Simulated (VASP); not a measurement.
OSZICAR of a VASP run on AlSb (zinc blende):

OSZICAR:
```
       N       E                     dE             d eps       ncg     rms          rms(c)
DAV:   1     0.181389649959E+02    0.18139E+02   -0.27957E+03   320   0.718E+02
DAV:   2    -0.475546598575E+01   -0.22894E+02   -0.21706E+02   392   0.847E+01
DAV:   3    -0.546139117450E+01   -0.70593E+00   -0.70593E+00   456   0.180E+01
DAV:   4    -0.546588508414E+01   -0.44939E-02   -0.44939E-02   488   0.161E+00
DAV:   5    -0.546590006770E+01   -0.14984E-04   -0.14984E-04   432   0.910E-02    0.289E+00
DAV:   6    -0.540391487468E+01    0.61985E-01   -0.13052E-01   352   0.168E+00    0.177E+00
DAV:   7    -0.538925628144E+01    0.14659E-01   -0.95706E-02   384   0.161E+00    0.460E-01
DAV:   8    -0.538937082734E+01   -0.11455E-03   -0.74788E-03   336   0.499E-01    0.857E-02
DAV:   9    -0.538949112763E+01   -0.12030E-03   -0.33993E-04   408   0.144E-01    0.201E-02
DAV:  10    -0.538951275231E+01   -0.21625E-04   -0.22318E-05   384   0.314E-02    0.955E-03
DAV:  11    -0.538952010764E+01   -0.73553E-05   -0.87938E-06   320   0.237E-02    0.475E-03
DAV:  12    -0.538952026448E+01   -0.15684E-06   -0.38003E-07   480   0.410E-03    0.942E-04
DAV:  13    -0.538952032024E+01   -0.55756E-07   -0.28663E-08   208   0.122E-03
   1 F= -.53895203E+01 E0= -.53895203E+01  d E =-.103574E-11
```

Q: Which electronic solver shows in the log?

A: It is blocked Davidson (ALGO = Normal, or the opening steps of other solvers). The INCAR had ALGO = Normal.

Q: Can the final energy be trusted as converged?

A: The calculation finished and met its thresholds. It stopped with EDIFF = 1E-7, NELM = 100 (rev-vdW-DF2, plane waves, VASP's PBE PAW potentials (set 64)).

The compound is AlSb in the zinc blende structure. This cell is one point of a volume scan, at 1.06 of the reference volume.
